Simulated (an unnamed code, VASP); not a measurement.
# Cross-check of Hf2NiCS2O2 (1T-NiS2 under Hf2CO2 MXene, AA') between VASP and the unnamed code, part 2 of 2

One calculation is typed for both programs; each brings its own data sets. How far apart do they land? Of the first pair: The structure shown is the start of the unnamed-code relaxation below; VASP solves that cell, so the two are compared at the walk's first step.

VASP 6.6.1 and the unnamed code.

So far: Starting point; the unnamed code: relaxation, PBE with D3(BJ).

## (3) VASP: single point, PBE with D3(BJ), start cell, pair 1

Level of this step: PBE with D3(BJ), no spin polarisation; plane waves and PAW (S, Ni, O, Hf_pv, C) (VASP).

The same cell, functional, mesh and smearing now go to VASP, with its own data sets.

Lines of VASP's logs that name or quote its potential files are left out.

INCAR reads:

```
SYSTEM = Hf2NiCS2O2
PREC = Accurate
ENCUT = 520
EDIFF = 1E-06
NELM = 120
ISMEAR = -1
SIGMA = 0.05
LREAL = .FALSE.
ALGO = Normal
GGA = PE
IVDW = 12
NBANDS = 37
LASPH = .TRUE.
LORBIT = 11
LWAVE = .FALSE.
LCHARG = .FALSE.
ISIF = 2
LDIPOL = .TRUE.
IDIPOL = 3
DIPOL = 0.5 0.5 0.502
LVHAR = .TRUE.
GGA_COMPAT = .FALSE.
EFERMI = MIDGAP
NELMDL = -8
KPAR = 2
```

POSCAR reads:

```
Hf2NiCS2O2
1.0
    3.3195000000      0.0000000000      0.0000000000
   -1.6597500000      2.8747710000      0.0000000000
    0.0000000000      0.0000000000     50.8403600000
S Ni O Hf C
2 1 2 2 1
Direct
    0.6666666667      0.3333333333      0.4022394806
    0.3333333333      0.6666666667      0.4423141968
    0.0000000000      0.0000000000      0.4222768289
    0.0000000000      0.0000000000      0.5003389630
    0.6666666667      0.3333333333      0.5977605194
    0.6666666667      0.3333333333      0.5235237123
    0.0000000000      0.0000000000      0.5745757504
    0.3333333333      0.6666666667      0.5490497314
```

KPOINTS reads:

```
Automatic mesh
0
Gamma
12 12 1
0 0 0
```

Potentials, in the order of the species: S, Ni, O, Hf_pv and C (PBE family, release 64).

Run with:

```
$ mpirun -np 2 vasp_std
```

Numbers of over 12 decimals in the logs are rounded to 6 here.

The log of the run:

```text
[banner, memory and clock lines left out]
running    2 mpi-ranks, on    1 nodes
 distrk:  each k-point on    1 cores,    2 groups
 distr:  one band on    1 cores,    1 groups

 POSCAR found type information on POSCAR S NiO HfC
 POSCAR found :  5 types and       8 ions
 LDA part: xc-table for (Slater+PW92), standard interpolation
|                                                                             |
|           W    W    AA    RRRRR   N    N  II  N    N   GGGG   !!!           |
|           W    W   A  A   R    R  NN   N  II  NN   N  G    G  !!!           |
|           W    W  A    A  R    R  N N  N  II  N N  N  G       !!!           |
|           W WW W  AAAAAA  RRRRR   N  N N  II  N  N N  G  GGG   !            |
|           WW  WW  A    A  R   R   N   NN  II  N   NN  G    G                |
|           W    W  A    A  R    R  N    N  II  N    N   GGGG   !!!           |
|                                                                             |
|     One of the lattice vectors is very long (>50 A), but AMIN is rather     |
|     large. This can spoil convergence since charge sloshing might occur     |
|     along the long lattice vector. If problems with convergence are         |
|     observed, try to decrease AMIN to a smaller value (e.g. 0.01).          |
|     Note: This warning only applies if the self-consistency cycle is        |
|     used.                                                                   |
|                                                                             |

 POSCAR, INCAR and KPOINTS ok, starting setup
 FFT: planning ... GRIDC
 FFT: planning ... GRID_SOFT
 FFT: planning ... GRID
 WAVECAR not read
 entering main loop
       N       E                     dE             d eps       ncg     rms          rms(c)
DAV:   1     0.470088981307E+03    0.47009E+03   -0.25134E+04  1670   0.123E+03
DAV:   2     0.220195438497E+01   -0.46789E+03   -0.45519E+03  1911   0.301E+02
DAV:   3    -0.737548957487E+02   -0.75957E+02   -0.74814E+02  1690   0.117E+02
DAV:   4    -0.771690032823E+02   -0.34141E+01   -0.33886E+01  1860   0.290E+01
DAV:   5    -0.772922187220E+02   -0.12322E+00   -0.12305E+00  1975   0.525E+00
DAV:   6    -0.772945510467E+02   -0.23323E-02   -0.23305E-02  1964   0.763E-01
DAV:   7    -0.772946197344E+02   -0.68688E-04   -0.68657E-04  2087   0.133E-01
DAV:   8    -0.772946216227E+02   -0.18882E-05   -0.18876E-05  1908   0.205E-02    0.760E+01
DAV:   9    -0.180692458573E+03   -0.10340E+03   -0.10871E+03  2460   0.194E+02    0.174E+02
DAV:  10    -0.772047037122E+02    0.10349E+03   -0.80860E+02  2175   0.716E+01    0.708E+01
DAV:  11    -0.873721844276E+02   -0.10167E+02   -0.28292E+02  1892   0.110E+02    0.418E+01
DAV:  12    -0.862644261998E+03   -0.77527E+03   -0.97176E+03  2387   0.224E+02    0.192E+02
DAV:  13    -0.581392212161E+03    0.28125E+03   -0.80868E+02  2049   0.112E+02    0.139E+02
DAV:  14    -0.135970906501E+03    0.44542E+03   -0.10359E+03  2221   0.669E+01    0.144E+02
[...]
DAV:  77    -0.636161424209E+02   -0.58178E-04   -0.87179E-06  1511   0.166E-02    0.102E-02
DAV:  78    -0.636161565906E+02   -0.14170E-04   -0.27026E-06  1438   0.874E-03    0.725E-03
DAV:  79    -0.636161659352E+02   -0.93446E-05   -0.73713E-07   973   0.446E-03    0.420E-03
DAV:  80    -0.636161689527E+02   -0.30174E-05   -0.30069E-07   868   0.272E-03    0.323E-03
DAV:  81    -0.636161727317E+02   -0.37790E-05   -0.16988E-07   853   0.236E-03    0.259E-03
DAV:  82    -0.636161750523E+02   -0.23206E-05   -0.20162E-07   873   0.271E-03    0.188E-03
DAV:  83    -0.636161767289E+02   -0.16766E-05   -0.11080E-07   858   0.176E-03    0.125E-03
DAV:  84    -0.636161771422E+02   -0.41328E-06   -0.31311E-08   778   0.131E-03
   1 F= -.65492837E+02 E0= -.65487623E+02  d E =-.104282E-01
```

Parts of OUTCAR (step 3):

```text
ion  position               nearest neighbor table
   1  0.667  0.333  0.402-   3 2.17   3 2.17   3 2.17
   2  0.333  0.667  0.442-   3 2.17   3 2.17   3 2.17
   3  0.000  0.000  0.422-   1 2.17   1 2.17   1 2.17   2 2.17   2 2.17   2 2.17
   4  0.000  0.000  0.500-   6 2.25   6 2.25   6 2.25
   5  0.667  0.333  0.598-   7 2.25   7 2.25   7 2.25
   6  0.667  0.333  0.524-   4 2.25   4 2.25   4 2.25   8 2.31   8 2.31   8 2.31   7 3.23   7 3.23
                             7 3.23
   7  0.000  0.000  0.575-   5 2.25   5 2.25   5 2.25   8 2.31   8 2.31   8 2.31   6 3.23   6 3.23
                             6 3.23
   8  0.333  0.667  0.549-   7 2.31   6 2.31   7 2.31   7 2.31   6 2.31   6 2.31

  LATTYP: Found a hexagonal cell.
 ALAT       =     3.3195000000
 C/A-ratio  =    15.3156680223

 Subroutine GETGRP returns: Found  6 space group operations
 (whereof  6 operations were pure point group operations)

The static configuration has the point symmetry C_3v.

 Found     19 irreducible k-points:

   k-points           NKPTS =     19   k-points in BZ     NKDIM =     19   number of bands    NBANDS=     37

   dimension x,y,z NGX =    28 NGY =   28 NGZ =  378
   dimension x,y,z NGXF=    56 NGYF=   56 NGZF=  756

   ENCUT  =  520.0 eV  38.22 Ry    6.18 a.u.   6.17  6.17 94.53*2*pi/ulx,y,z

   NELECT =      58.0000    total number of electrons

 k-points in reciprocal lattice and weights: Automatic mesh
   0.00000000  0.00000000  0.00000000       0.007
   0.08333333 -0.00000000  0.00000000       0.042
   0.16666667  0.00000000  0.00000000       0.042
   0.25000000  0.00000000  0.00000000       0.042
   0.33333333  0.00000000  0.00000000       0.042
   0.41666667  0.00000000  0.00000000       0.042
   0.50000000  0.00000000  0.00000000       0.021
   0.08333333  0.08333333  0.00000000       0.042
   0.16666667  0.08333333  0.00000000       0.083
[...]
0.33333333  0.25000000  0.00000000       0.083
   0.33333333  0.33333333  0.00000000       0.014

 dipolmoment           0.000000      0.000000      0.077486 electrons x Angstroem

 average (electrostatic) potential at core
       1 -95.6702       2 -95.6704       3 -96.1524       4 -78.4234       5 -78.2499
       6 -46.1073       7 -46.0199       8 -57.1437

 E-fermi :  -3.4526

 k-point     1 :       0.0000    0.0000    0.0000
  band No.  band energies     occupation
    ...
     25      -4.3354      2.00000
     26      -4.3354      2.00000
     27      -4.0342      1.99998
     28      -3.9916      1.99996
     29      -3.9916      1.99996
     30      -1.9082      0.00000
     31      -1.9082      0.00000
     32      -1.7887      0.00000
     33      -1.7887      0.00000
     34      -1.4317      0.00000
    ...

 k-point     2 :       0.0833   -0.0000    0.0000
  band No.  band energies     occupation
    ...
     25      -4.7339      2.00000
     26      -4.5295      2.00000
     27      -4.2700      2.00000
     28      -4.1151      2.00000
     29      -3.9013      1.99975
     30      -2.1032      0.00000
     31      -2.0044      0.00000
     32      -1.8100      0.00000
     33      -1.6666      0.00000
     34      -1.2843      0.00000
    ...

 k-point     3 :       0.1667    0.0000    0.0000
  band No.  band energies     occupation
    ...
     25      -4.8982      2.00000
     26      -4.7385      2.00000
     27      -4.5737      2.00000
     28      -4.4734      2.00000
     29      -3.6069      1.91264
     30      -2.7902      0.00000
     31      -2.4092      0.00000
     32      -1.8222      0.00000
     33      -1.1335      0.00000
     34      -0.8580      0.00000
    ...

 Edisp (eV)   -1.87666

  Total      -3.95045    -3.95045    -1.01472    -0.00000     0.00000     0.00000
  in kB     -13.04586   -13.04586    -3.35099    -0.00000     0.00000     0.00000
  external pressure =       -9.81 kB  Pullay stress =        0.00 kB

  energy-cutoff  :      520.00
  volume of cell :      485.16
      direct lattice vectors                 reciprocal lattice vectors
     3.319500000  0.000000000  0.000000000     0.301250188  0.173926897  0.000000000
    -1.659750000  2.874771000  0.000000000     0.000000000  0.347853794  0.000000000
     0.000000000  0.000000000 50.840360000     0.000000000  0.000000000  0.019669412

 POSITION                                       TOTAL-FORCE (eV/Angst)
 -----------------------------------------------------------------------------------
      1.65975      0.95826     20.45000        -0.000000      0.000000     -2.044670
     -0.00000      1.91651     22.48741         0.000000      0.000000      2.108450
      0.00000      0.00000     21.46871        -0.000000      0.000000      0.033475
      0.00000      0.00000     25.43741        -0.000000     -0.000000      2.943148
      1.65975      0.95826     30.39036         0.000000      0.000000     -3.311007
      1.65975      0.95826     26.61613        -0.000000      0.000000     -3.992929
      0.00000      0.00000     29.21164        -0.000000      0.000000      4.433583
     -0.00000      1.91651     27.91389        -0.000000      0.000000     -0.170050
 -----------------------------------------------------------------------------------
    total drift:                                0.000000     -0.000001      0.001241

  FREE ENERGIE OF THE ION-ELECTRON SYSTEM (eV)
  ---------------------------------------------------
  free  energy   TOTEN  =       -65.4928370620 eV

  energy  without entropy=      -65.4824088592  energy(sigma->0) =      -65.48762296

 vacuum level on the upper side and lower side of the slab         3.399         1.929

 total charge
# of ion       s       p       d       tot
------------------------------------------
    1        1.371   2.307   0.000   3.678
    2        1.376   2.293   0.000   3.669
    3        0.546   0.837   8.393   9.775
    4        1.568   3.374   0.000   4.942
    5        1.570   3.361   0.000   4.932
    6        0.302   6.568   1.459   8.328
    7        0.301   6.568   1.456   8.324
    8        0.863   1.566   0.000   2.429
--------------------------------------------------
tot          7.897  26.873  11.307  46.077

[... 3 further parts left out ...]
```

This run has no spin polarisation, so a moment on Ni, if there is one, isn't seen.

## (4) Side by side

Known differences besides the potentials themselves: the unnamed code cuts the interaction across the vacuum, VASP repeats the sheet with a dipole correction (LDIPOL); the data sets hold 98 valence electrons in the unnamed code (on its default PAW (the set named soft_2) files) and 58 in VASP; the cutoff is 420 eV in the unnamed code and 520 eV in VASP. Total energies have different zeros and are not compared.

Forces (eV/Å; atoms numbered as in POSCAR):

```
atom       unnamed x, y, z          VASP x, y, z
  S1  0.000, 0.000, -2.098  0.000, 0.000, -2.045
  S2   0.000, 0.000, 2.161   0.000, 0.000, 2.108
 Ni3   0.000, 0.000, 0.033   0.000, 0.000, 0.033
  O4   0.000, 0.000, 2.815   0.000, 0.000, 2.943
  O5  0.000, 0.000, -3.168  0.000, 0.000, -3.311
 Hf6  0.000, 0.000, -3.952  0.000, 0.000, -3.993
 Hf7   0.000, 0.000, 4.371   0.000, 0.000, 4.434
  C8  0.000, 0.000, -0.162  0.000, 0.000, -0.170
```

The forces differ by 45 meV/Å r.m.s., which is 2.7 % of the r.m.s. force of 1.631 eV/Å (both taken over all components). Where the cell holds vacuum, a pressure given here is an average over it and none of the material.

## (5) the unnamed code: relaxation, PBE with D3(BJ)

This run makes the geometry at which the two programs are then compared.

The structure compared here is the end of the unnamed-code relaxation.

This is the run of step 2 again, met here at its other cell.

## (6) VASP: single point, PBE with D3(BJ), relaxed cell, pair 2

The same cell, functional, mesh and smearing now go to VASP, with its own data sets.

INCAR is that of step 3.

POSCAR reads:

```
Hf2NiCS2O2
1.0
    3.2743794331      0.0000000000      0.0000000000
   -1.6371897166      2.8356957707      0.0000000000
    0.0000000000      0.0000000000     50.8403595318
S Ni O Hf C
2 1 2 2 1
Direct
    0.6666666667      0.3333333333      0.4000920215
    0.3333333333      0.6666666667      0.4471614277
    0.0000000000      0.0000000000      0.4236839146
    0.0000000000      0.0000000000      0.5030138629
    0.6666666667      0.3333333333      0.5935425166
    0.6666666667      0.3333333333      0.5211646155
    0.0000000000      0.0000000000      0.5752158726
    0.3333333333      0.6666666667      0.5482049840
```

KPOINTS is that of step 3.

Run with:

```
$ mpirun -np 2 vasp_std
```

The log of the run:

```text
[banner, memory and clock lines left out]
running    2 mpi-ranks, on    1 nodes
[...]
LDA part: xc-table for (Slater+PW92), standard interpolation
 [... a notice as in an earlier step ...]

 POSCAR, INCAR and KPOINTS ok, starting setup
[...]
entering main loop
       N       E                     dE             d eps       ncg     rms          rms(c)
DAV:   1     0.473024281170E+03    0.47302E+03   -0.25272E+04  1670   0.123E+03
DAV:   2     0.157376505773E+01   -0.47145E+03   -0.45698E+03  1832   0.303E+02
DAV:   3    -0.749324714476E+02   -0.76506E+02   -0.75451E+02  1645   0.119E+02
DAV:   4    -0.785012932878E+02   -0.35688E+01   -0.35274E+01  1823   0.302E+01
[...]
DAV: 101    -0.649627231703E+02   -0.18334E-04   -0.32686E-06  1474   0.211E-02    0.252E-02
DAV: 102    -0.649627355736E+02   -0.12403E-04   -0.45128E-06  1576   0.202E-02    0.193E-02
DAV: 103    -0.649627349084E+02    0.66519E-06   -0.65421E-06  1492   0.443E-02
   1 F= -.66908815E+02 E0= -.66907974E+02  d E =-.168191E-02
```

Parts of OUTCAR (step 6):

```text
 Edisp (eV)   -1.94608

  Total      -0.95487    -0.95487    -0.67527     0.00000     0.00000     0.00000
  in kB      -3.24084    -3.24084    -2.29189     0.00000     0.00000     0.00000
  external pressure =       -2.92 kB  Pullay stress =        0.00 kB

 POSITION                                       TOTAL-FORCE (eV/Angst)
 -----------------------------------------------------------------------------------
      1.63719      0.94523     20.34082        -0.000000     -0.000000      0.020135
     -0.00000      1.89046     22.73385         0.000000      0.000000     -0.019544
      0.00000      0.00000     21.54024         0.000000      0.000000      0.000747
      0.00000      0.00000     25.57341         0.000000      0.000000      0.153885
      1.63719      0.94523     30.17591        -0.000000     -0.000000     -0.172009
      1.63719      0.94523     26.49620         0.000000      0.000000     -0.061727
      0.00000      0.00000     29.24418         0.000000     -0.000000      0.085423
     -0.00000      1.89046     27.87094        -0.000000      0.000000     -0.006910
 -----------------------------------------------------------------------------------
    total drift:                               -0.000000     -0.000000     -0.005040

  FREE ENERGIE OF THE ION-ELECTRON SYSTEM (eV)
  ---------------------------------------------------
  free  energy   TOTEN  =       -66.9088150271 eV

  energy  without entropy=      -66.9071331209  energy(sigma->0) =      -66.90797407

[... 1 part as in an earlier step ...]

[... 2 further parts left out ...]
[key lines of the parts left out:]
E-fermi :  -2.7740
```

## (7) Side by side

What differs besides the data sets and the points named for the pairs above, as far as they apply: the data sets hold 98 valence electrons in the unnamed code (on its default PAW (the set named soft_2) files) and 58 in VASP. Total energies have different zeros and are not compared.

Compared:

```
              quantity  unnamed  VASP  difference
gap on the k mesh (eV)   0.283  0.296      -0.013
```

Forces (eV/Å; atoms numbered as in POSCAR):

```
atom       unnamed x, y, z          VASP x, y, z
  S1  0.000, 0.000, -0.001   0.000, 0.000, 0.020
  S2   0.000, 0.000, 0.001  0.000, 0.000, -0.020
 Ni3   0.000, 0.000, 0.000   0.000, 0.000, 0.001
  O4   0.000, 0.000, 0.000   0.000, 0.000, 0.154
  O5   0.000, 0.000, 0.000  0.000, 0.000, -0.172
 Hf6   0.000, 0.000, 0.000  0.000, 0.000, -0.062
 Hf7   0.000, 0.000, 0.000   0.000, 0.000, 0.085
  C8   0.000, 0.000, 0.000  0.000, 0.000, -0.007
```

The forces differ by 52 meV/Å r.m.s., where the r.m.s. force is 0.000 eV/Å in the unnamed code and 0.052 eV/Å in VASP: the atoms lie near their places of rest in the unnamed code, so a percentage would say little (all taken over all components). A gap on the mesh is an upper bound, since the band edges may lie between its points; neither run holds spin-orbit coupling, which can move the band edges of a compound of Hf. Where the cell holds vacuum, a pressure given here is an average over it and none of the material.

## (8) Results

```
r.m.s. force difference (single point, PBE with D3(BJ), start cell, pair 1)   : 2.7 % of the r.m.s. force
r.m.s. force difference (single point, PBE with D3(BJ), relaxed cell, pair 2) : 52 meV/Å
```

The r.m.s. force difference is 52 meV/Å (single point, PBE with D3(BJ), relaxed cell, pair 2), beyond the 12 meV/Å picked in this series as the mark of a large difference. The data sets hold unlike numbers of valence electrons (98 in the unnamed code and 58 in VASP), so part of the differences may come from the potentials. What causes the difference of the single point, PBE with D3(BJ), relaxed cell, pair 2 pair stays open here. How closely two codes agree says nothing of how well the functional describes the real material.

[Lines on the potential files, build, host, timing and source positions are cut from VASP's logs without a mark.]

[Logs are printed without paths, hosts, clocks, repeated set-up lines and the standing remarks that a program may print on its own settings, such as how far it seeks lower states.]

[Hosts, paths, dates, database ids (printed as entryN), source tags and the programs' standing remarks are cut or masked in the printed files.]

[VASP runs that did not converge can be left out without a line of their own.]
